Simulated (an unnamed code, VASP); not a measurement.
# Mo4Cl (Cl/Mo(100)): VASP beside the unnamed code

Aim: how closely do two programs agree when they are given the same cell, functional and k mesh? The structure shown is the end of the unnamed-code relaxation below.

Method: plane waves, with VASP 6.6.1 beside it; PBE, in the unnamed code.

### Step 1. The starting structure

The cell holds 5 atoms: 4 Mo and 1 Cl. Its edges and angles: a = 3.150 Å, b = 3.150 Å, c = 24.010 Å, α = 90.0°, β = 90.0°, γ = 90.0°. Vacuum lies along c.

### Step 2. The unnamed code: relaxation, PBE

The unnamed code runs on its default PAW (the set named soft_2) files.

This run makes the geometry at which the two programs are then compared.

File input.yaml:

```yaml
crystal:
  lattice:
    - [3.15, 0.0, 0.0]
    - [0.0, 3.15, 0.0]
    - [0.0, 0.0, 24.0100287647]
  atoms:
    - { symbol: Mo, position: [0.5, 0.5, 0.374843366] }
    - { symbol: Mo, position: [0.0, 0.0, 0.4404409551] }
    - { symbol: Mo, position: [0.5, 0.5, 0.5088278717] }
    - { symbol: Mo, position: [0.0, 0.0, 0.5663815071] }
    - { symbol: Cl, position: [0.5, 0.5, 0.625156634] }
kpoints:
  mp_grid: { grid: [12, 12, 1] }
hamiltonian:
  xc: pbe
scf:
  occupations: { method: fermi_dirac, width: 0.1 }
  convergence: { dr2_threshold: 1.0e-08 }
efield:
  axis: 3
  dipole_correction: true
  ramp_position: 0.97
  ramp_width: 0.06
relax:
  f_tol: 0.02
  max_steps: 60
  constraints: [{ sites: [0, 1] }]
output:
  write_potential: true
  write_density: true
  volumetric_format: npy
```

Started as:

```
> dft run input.yaml --threads 4 --pin off --max-ram 16384MiB --backend cpu --events-out ev --progress --plain --runs-dir out
```

Numbers of over 12 decimals in the logs are rounded to 6 here.

What it wrote:

```text
Engine: dft, aarch64-unknown-linux-gnu
Pseudopotentials: kind: paw
Pseudopotential: Mo, paw, valence charge 14, recommended cutoff 420 eV (normal), Mo.paw
Pseudopotential: Cl, paw, valence charge 7, recommended cutoff 420 eV (normal), Cl.paw
Functional definition: PBE
  parameter kappa = 0.804
  parameter beta = 0.066725
  exchange = pbe_x(kappa = kappa, mu = beta*pi^2/3)
  correlation = pbe_c(beta = beta)
Crystal: 5 atoms, lattice volume = 238.240 Å³
Basis set: ecut = 420 eV, 4697 PW (Γ), exchange–correlation on 48×48×324 points (8 copies of the dense FFT grid, shifted against one another)
Bands: 38, of which v1, the nominal top of the filled ones, is band 32 counted from 1 (31 counted from 0)
Symmetry: 8 space group operations
Space group: P4mm (ITA 99), of the structure as read, at distance tolerance 6.2e-5 Å
k-points: 28 of 144
Non-local potential: Mo, projectors of the file, l = 0: 3, l = 1: 2, l = 2: 2, l = 3: 1
Non-local potential: Cl, projectors of the file, l = 0: 2, l = 1: 2, l = 2: 2
PAW form: soft (Blöchl's): semilocal exchange-correlation on the pseudo side does not see the compensation charge
PAW one-centre angular grid: Mo, 590 points (default); XC on 64 Gauss nodes
PAW one-centre angular grid: Cl, 110 points (default); XC on 64 Gauss nodes
Initial density: superposition of atomic densities (neutral atoms: chi_scale 0, normalization atom), corrected by the library's trained network
Initial wavefunctions: pseudopotential atomic-orbital guess
Functional: x = pbe(κ = 0.804, μ = 0.219515), c = pbe(β = 0.066725)
SCF iter   1: F=—  HF=-20901.270431 eV  |F-HF|=—  |Δ(HF+E_count)|=         —  Δρ=1.47e-2  dr2=8.24e0  ethr=1.77e-3  p=-0.058 e·Å  D=-4.37e-2 V/Å  ΔV_dip=1.05 eV  dr2_dipole=2.63e0  V_vac-E_F(+/−)=4.76/3.71 eV  ⟨swp⟩=8.3  Hψ=5283  notcnv=0
efield: sawtooth ramp at fractional position 0.9700 (set: `efield.ramp_position`, or a place that a band, a saddle search or an elastic batch's reference lends), width 0.0600; the density the first Hamiltonian is built on has a dipole p = -0.058 e·Å; the dipole correction subtracts the counter field D = -4.37e-2 V/Å, which shifts the + side's vacuum level by +1.05 eV against the − side's; the planar-averaged density in the ramp window peaks in size at 3.2e-6 e/Å³
preconditioner: auto → LDOS  [metal: Δε(μ)=0.013 eV  Ē_g=5.224 eV  σ=0.100 eV  W_gap=0.03  n_scr=44 (ndim 8)  ℏωp=13.4 eV  f_vac=0.607  D(μ)=4.07/eV (n_scr^D=12)  β→1.0]
SCF iter   2: F=—  HF=-20901.185700 eV  |F-HF|=—  |Δ(HF+E_count)|=   8.47e-2  Δρ=1.22e-2  dr2=2.89e0  ethr=1.77e-3  p=-0.019 e·Å  D=-1.47e-2 V/Å  ΔV_dip=0.35 eV  dr2_dipole=6.28e-1  V_vac-E_F(+/−)=4.21/3.86 eV  ⟨swp⟩=2.0  Hψ=1504  notcnv=0
SCF iter   3: F=—  HF=-20901.119161 eV  |F-HF|=—  |Δ(HF+E_count)|=   6.65e-2  Δρ=2.00e-3  dr2=7.12e-2  ethr=1.77e-3  p=-0.026 e·Å  D=-2.01e-2 V/Å  ΔV_dip=0.48 eV  dr2_dipole=2.28e-2  V_vac-E_F(+/−)=4.31/3.83 eV  ⟨swp⟩=2.1  Hψ=1385  notcnv=0
SCF iter   4: F=—  HF=-20901.118245 eV  |F-HF|=—  |Δ(HF+E_count)|=   9.16e-4  Δρ=6.45e-4  dr2=2.69e-3  ethr=1.13e-4  p=-0.023 e·Å  D=-1.73e-2 V/Å  ΔV_dip=0.42 eV  dr2_dipole=4.05e-4  V_vac-E_F(+/−)=4.25/3.84 eV  ⟨swp⟩=1.3  Hψ=1224  notcnv=0
SCF iter   5: F=—  HF=-20901.117866 eV  |F-HF|=—  |Δ(HF+E_count)|=   3.78e-4  Δρ=2.69e-4  dr2=8.47e-4  ethr=4.27e-6  p=-0.022 e·Å  D=-1.65e-2 V/Å  ΔV_dip=0.40 eV  dr2_dipole=6.70e-6  V_vac-E_F(+/−)=4.23/3.83 eV  ⟨swp⟩=2.0  Hψ=1501  notcnv=0
SCF iter   6: F=—  HF=-20901.117788 eV  |F-HF|=—  |Δ(HF+E_count)|=   7.85e-5  Δρ=1.41e-4  dr2=1.78e-4  ethr=1.34e-6  p=-0.020 e·Å  D=-1.56e-2 V/Å  ΔV_dip=0.37 eV  dr2_dipole=1.24e-5  V_vac-E_F(+/−)=4.21/3.83 eV  ⟨swp⟩=2.0  Hψ=1426  notcnv=0
SCF iter   7: F=—  HF=-20901.117787 eV  |F-HF|=—  |Δ(HF+E_count)|=   5.90e-7  Δρ=3.50e-5  dr2=6.12e-6  ethr=2.82e-7  p=-0.020 e·Å  D=-1.53e-2 V/Å  ΔV_dip=0.37 eV  dr2_dipole=6.33e-8  V_vac-E_F(+/−)=4.20/3.83 eV  ⟨swp⟩=2.0  Hψ=1438  notcnv=0
SCF iter   8: F=—  HF=-20901.118024 eV  |F-HF|=—  |Δ(HF+E_count)|=   2.37e-4  Δρ=1.01e-5  dr2=9.53e-7  ethr=9.71e-9  p=-0.020 e·Å  D=-1.52e-2 V/Å  ΔV_dip=0.37 eV  dr2_dipole=2.10e-7  V_vac-E_F(+/−)=4.20/3.83 eV  ⟨swp⟩=3.0  Hψ=1964  notcnv=0
SCF iter   9: F=—  HF=-20901.118024 eV  |F-HF|=—  |Δ(HF+E_count)|=   1.77e-7  Δρ=2.47e-6  dr2=3.58e-8  ethr=1.51e-9  p=-0.020 e·Å  D=-1.52e-2 V/Å  ΔV_dip=0.37 eV  dr2_dipole=6.96e-9  V_vac-E_F(+/−)=4.20/3.83 eV  ⟨swp⟩=2.0  Hψ=1390  notcnv=0
SCF iter  10: F=-20901.118024 eV  HF=-20901.118024 eV  |F-HF|=7.16e-9  |Δ(HF+E_count)|=   3.45e-8  Δρ=7.91e-7  dr2=2.20e-9  ethr=1.59e-11  p=-0.020 e·Å  D=-1.52e-2 V/Å  ΔV_dip=0.37 eV  dr2_dipole=8.20e-11  V_vac-E_F(+/−)=4.20/3.83 eV  ⟨swp⟩=10.4  Hψ=8170  notcnv=0
SCF 1 converged in 10 iterations: F = -20901.118024 eV  dr2 = 2.20e-9
  greatest PAW one-centre occupation: 0.998 electrons in one spin orbital (limit 2), on the Mo atom at site 0 (counted from 0), in its partial waves of l = 0
[...]
SCF iter   8: F=-20901.442158 eV  HF=-20901.442158 eV  |F-HF|=1.50e-8  |Δ(HF+E_count)|=   7.06e-8  Δρ=9.27e-7  dr2=1.84e-9  ethr=1.59e-11  p=-0.089 e·Å  D=-6.73e-2 V/Å  ΔV_dip=1.62 eV  dr2_dipole=5.10e-11  V_vac-E_F(+/−)=5.48/3.87 eV  ⟨swp⟩=10.1  Hψ=7754  notcnv=0
SCF 5 converged in 8 iterations: F = -20901.442158 eV  dr2 = 1.84e-9
relax step   5: F+E_penalty+E_count = -20901.44215774 eV  Δ(F+E_penalty+E_count) = -6.594e-4 eV  max|allowed force component| = 5.928e-2 eV/Å  Δτ_max = 0.0137 Å  (8 SCF iters, accepted)
SCF iter   1: F=—  HF=-20901.442291 eV  |F-HF|=—  |Δ(HF+E_count)|=         —  Δρ=4.15e-4  dr2=9.05e-4  ethr=1.39e-5  p=-0.089 e·Å  D=-6.73e-2 V/Å  ΔV_dip=1.62 eV  dr2_dipole=9.84e-5  V_vac-E_F(+/−)=5.48/3.86 eV  ⟨swp⟩=2.0  Hψ=1869  notcnv=0
efield: sawtooth ramp at fractional position 0.9700 (set: `efield.ramp_position`, or a place that a band, a saddle search or an elastic batch's reference lends), width 0.0600; the density the first Hamiltonian is built on has a dipole p = -0.089 e·Å; the dipole correction subtracts the counter field D = -6.73e-2 V/Å, which shifts the + side's vacuum level by +1.62 eV against the − side's; the planar-averaged density in the ramp window peaks in size at 9.6e-7 e/Å³
preconditioner: auto → LDOS  [metal: Δε(μ)=0.053 eV  Ē_g=4.861 eV  σ=0.100 eV  W_gap=0.13  n_scr=44 (ndim 8)  ℏωp=13.4 eV  f_vac=0.593  D(μ)=5.04/eV (n_scr^D=14)  β→1.0]
SCF iter   2: F=—  HF=-20901.442177 eV  |F-HF|=—  |Δ(HF+E_count)|=   1.13e-4  Δρ=1.77e-4  dr2=2.19e-4  ethr=1.44e-6  p=-0.088 e·Å  D=-6.65e-2 V/Å  ΔV_dip=1.60 eV  dr2_dipole=1.12e-7  V_vac-E_F(+/−)=5.46/3.87 eV  ⟨swp⟩=2.1  Hψ=1675  notcnv=0
SCF iter   3: F=—  HF=-20901.442161 eV  |F-HF|=—  |Δ(HF+E_count)|=   1.58e-5  Δρ=9.41e-5  dr2=5.51e-5  ethr=3.48e-7  p=-0.088 e·Å  D=-6.65e-2 V/Å  ΔV_dip=1.60 eV  dr2_dipole=2.85e-6  V_vac-E_F(+/−)=5.46/3.87 eV  ⟨swp⟩=2.0  Hψ=1502  notcnv=0
SCF iter   4: F=—  HF=-20901.442159 eV  |F-HF|=—  |Δ(HF+E_count)|=   2.29e-6  Δρ=3.27e-5  dr2=8.39e-6  ethr=8.75e-8  p=-0.087 e·Å  D=-6.63e-2 V/Å  ΔV_dip=1.59 eV  dr2_dipole=1.77e-6  V_vac-E_F(+/−)=5.46/3.87 eV  ⟨swp⟩=2.0  Hψ=1509  notcnv=0
SCF iter   5: F=—  HF=-20901.442433 eV  |F-HF|=—  |Δ(HF+E_count)|=   2.74e-4  Δρ=1.39e-5  dr2=1.24e-6  ethr=1.33e-8  p=-0.087 e·Å  D=-6.62e-2 V/Å  ΔV_dip=1.59 eV  dr2_dipole=1.06e-7  V_vac-E_F(+/−)=5.46/3.87 eV  ⟨swp⟩=2.0  Hψ=1568  notcnv=0
SCF iter   6: F=—  HF=-20901.442433 eV  |F-HF|=—  |Δ(HF+E_count)|=   1.03e-7  Δρ=3.40e-6  dr2=6.94e-8  ethr=1.97e-9  p=-0.087 e·Å  D=-6.62e-2 V/Å  ΔV_dip=1.59 eV  dr2_dipole=7.02e-9  V_vac-E_F(+/−)=5.46/3.87 eV  ⟨swp⟩=2.3  Hψ=1492  notcnv=0
SCF iter   7: F=-20901.442433 eV  HF=-20901.442433 eV  |F-HF|=1.66e-8  |Δ(HF+E_count)|=   1.43e-8  Δρ=9.32e-7  dr2=3.83e-9  ethr=1.59e-11  p=-0.087 e·Å  D=-6.62e-2 V/Å  ΔV_dip=1.59 eV  dr2_dipole=1.38e-10  V_vac-E_F(+/−)=5.46/3.87 eV  ⟨swp⟩=8.4  Hψ=8443  notcnv=0
SCF 6 converged in 7 iterations: F = -20901.442433 eV  dr2 = 3.83e-9
relax step   6: F+E_penalty+E_count = -20901.44243297 eV  Δ(F+E_penalty+E_count) = -2.752e-4 eV  max|allowed force component| = 7.107e-4 eV/Å  Δτ_max = 0.0051 Å  (7 SCF iters, accepted)
NSCF: frozen V_eff on 28 k-points
the band table was solved once a step of the walk had ended and its energy, with any forces and stress, was formed, with the checks that follow a solve (4627 applications of the Hamiltonian). They found nothing against the state; the energy, forces and stress were not computed again (output.eigenvalues in the input reference)
WARN: The input density's exchange-correlation potential varies sharply where the density is thin. Do not read a vacuum level from v_tot or v_xc, or from such a field of the output density. On a cell that repeats whose density bears no net charge and no dipole along the vacuum's axis use v_es (v_loc + v_h of the components); under efield.dipole_correction with no amplitude use v_es + v_field, which holds any external [...]
SCF converged after 7 iterations
Free energy (F): -20901.442433 eV
Harris-Foulkes:  -20901.442433 eV  (|F-HF|=1.66e-8)
Internal energy: -20901.268772 eV  (E = F + TS)
E sigma→0 (E₀):  -20901.355603 eV
Entropy (-TS):   -0.173661 eV (-34.732 meV/atom)
Fermi energy:    3.039829 eV
Dipole field:    D = -0.066170 V/Å  (p = -0.087119 e·Å, saw-weighted, corrected)
Work function:   Φ+ = 5.4549 eV   Φ− = 3.8662 eV
Levels:          The Fermi level and band energies are counted from a zero that moves with the ramp; work functions are not
--- Per-component energies (eV) ---
  E_band       = -1242.304005
  E_kinetic    = 1918.935497
  E_local      = -73657.871660  (includes V_loc(G=0)·N_el)
  E_nonlocal   = 603.582232
  E_hartree    = 35749.440550
  E_xc         = -836.276772
  E_vxc        = -1031.554735  (∫ρ·V_xc dr)
  E_paw        = -13464.889115  (= ΣΔE_a)
  E_vpaw       = -573.403035  (= ΣTr[D̂ρ^β])
  E_aug_tail   = 0.000267  (compensation charges beyond the density's cutoff)
  E_efield     = 0.002882  (sawtooth field / dipole correction)
  E_vefield    = -0.863393  (∫n·V_field dr)
  E_ewald      = 28785.807346
  E_smearing   = -0.173661  (= −TS)
  E_closure    = -0.000000  (closes the sum)
  Σ components = -20901.442433   (vs F -20901.442433, Δ=0.00e0)
--- Forces (eV/Å), atoms counted from 1 ---
  atom   1  Mo     0.00000000     0.00000000     1.67270712
  atom   2  Mo    -0.00000000     0.00000000    -1.67274734
  atom   3  Mo     0.00000000     0.00000000     0.00060898
  atom   4  Mo    -0.00000000    -0.00000000    -0.00071075
  atom   5  Cl     0.00000000     0.00000000     0.00014616
  max |Σ_I F_I| component: 4.18e-6 eV/Å
--- Band table (eV; the first three rows and the last of 28) ---
  k-point 0: bands = [... 28 lower, 2.0150, 2.2636, 2.7034, 2.7034, 2.9837, 3.5403, 4.0063, 4.1420, ... 2 higher]
  k-point 1: bands = [... 28 lower, 2.0292, 2.3965, 2.5445, 2.7879, 3.1010, 3.3964, 4.0893, 4.2033, ... 2 higher]
  k-point 2: bands = [... 28 lower, 1.9145, 2.3856, 2.7142, 2.8293, 3.1155, 3.3455, 4.2081, 4.3829, ... 2 higher]
  k-point 27: bands = [... 28 lower, 2.2846, 2.6751, 4.1526, 4.6620, 5.0955, 5.0955, 5.3048, 5.3221, ... 2 higher]
--- Relaxed structure (6 steps of the walk, 6 accepted, 0 SCFs on fresh bases) ---
  F+E_penalty+E_count = -20901.44243297 eV   max|allowed force component| = 7.107e-4 eV/Å
  atoms:
    - { symbol: Mo, position: [0.500000, 0.500000, 0.374843] }
    - { symbol: Mo, position: [0.0, 0.0, 0.4404409551] }
    - { symbol: Mo, position: [0.500000, 0.500000, 0.505909] }
    - { symbol: Mo, position: [4.4746830390674115e-18, 0, 0.569403] }
    - { symbol: Cl, position: [0.500000, 0.500000, 0.640654] }
```

Elapsed: 35 s, on 4 threads of Arm Neoverse V1, shared host; peak memory 0.61 GiB.

(Part 1 of 3 ends here.)

[Lines on the potential files, build, host, timing and source positions are cut from VASP's logs without a mark.]

[Logs are printed without paths, hosts, clocks, repeated set-up lines and the standing remarks that a program may print on its own settings, such as how far it seeks lower states.]

[Hosts, paths, dates, database ids (printed as entryN), source tags and the programs' standing remarks are cut or masked in the printed files.]

[VASP runs that did not converge can be left out without a line of their own.]
